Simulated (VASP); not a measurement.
All values below come from HSE06 screened hybrid, VASP's PBE PAW potentials (set 64) (plane waves; VASP 6.6.1).

VASP ran on this input.

**KPOINTS_OPT**
```
named points and PBE's band edges
8
Reciprocal
  0.000000   0.000000   0.000000 1 ! GAMMA
  0.500000   0.000000   0.500000 1 ! X
  0.500000   0.500000   0.500000 1 ! L
  0.500000   0.250000   0.750000 1 ! W
  0.375000   0.375000   0.750000 1 ! K
  0.625000   0.250000   0.625000 1 ! U
  0.464290   0.000000   0.464290 1 ! near an edge
  0.035710   0.000000   0.035710 1 ! near an edge
```

POSCAR:
```
ZrO2
1
    0.0000000000     2.5591991727     2.5591991727
    2.5591991727     0.0000000000     2.5591991727
    2.5591991727     2.5591991727     0.0000000000
Zr O
1 2
Direct
  0.0000000000   0.0000000000   0.0000000000
  0.2500000000   0.2500000000   0.2500000000
  0.7500000000   0.7500000000   0.7500000000
```

INCAR:
```
! general
SYSTEM    =  ZrO2
PREC      =  Accurate
ENCUT     =  520
LREAL     =  F
LASPH     =  T
ISYM      =  3

! electronic loop
EDIFF     =  1E-6
NELM      =  60
ALGO      =  Normal
LMAXMIX   =  4

! smearing
ISMEAR    =  0
SIGMA     =  0.05

! functional
GGA       =  PE
LHFCALC   =  T
AEXX      =  0.25
HFSCREEN  =  0.2
PRECFOCK  =  Fast

! ions
ISIF      =  2

! output
LWAVE     =  F
LCHARG    =  F
```

File KPOINTS:
```
kpoints
0
Gamma
  6 6 6
0 0 0
```

POTCAR, in this order: Zr_sv O (PBE.64 set). Program: vasp_std. Read from the step before: WAVECAR.

Question: Predict the energy per atom (σ→0), pressure, band gap (over the mesh, the named points and PBE's band edges).

Answer: 
```
Item                                                                       Value
---------------------------------------------------------------  ---------------
energy per atom (σ→0)                                            -11.543 eV/atom
band gap (over the mesh, the named points and PBE's band edges)          4.94 eV
pressure                                                               -6.70 GPa
```

### OSZICAR
```
...
DAV:   4    -0.346307588695E+02    0.84110E-03   -0.26518E-03   704   0.437E-01    0.392E-01
DAV:   5    -0.346303685627E+02    0.39031E-03   -0.97807E-04   576   0.258E-01    0.193E-01
DAV:   6    -0.346303118054E+02    0.56757E-04   -0.11691E-04   632   0.102E-01    0.975E-02
DAV:   7    -0.346302890265E+02    0.22779E-04   -0.25680E-05   640   0.438E-02    0.509E-02
DAV:   8    -0.346302850254E+02    0.40011E-05   -0.91520E-06   632   0.251E-02    0.277E-02
DAV:   9    -0.346302846009E+02    0.42449E-06   -0.16326E-06   440   0.144E-02
   1 F= -.34630285E+02 E0= -.34630285E+02  d E =-.106934E-24
       N       E                     dE             ncg
```

The compound is ZrO2 in the fluorite structure, the high-temperature cubic form, which is unstable at 0 K; the monoclinic form is the stable one. The cell was relaxed first with PBE, not with HSE06, so a pressure remains here.
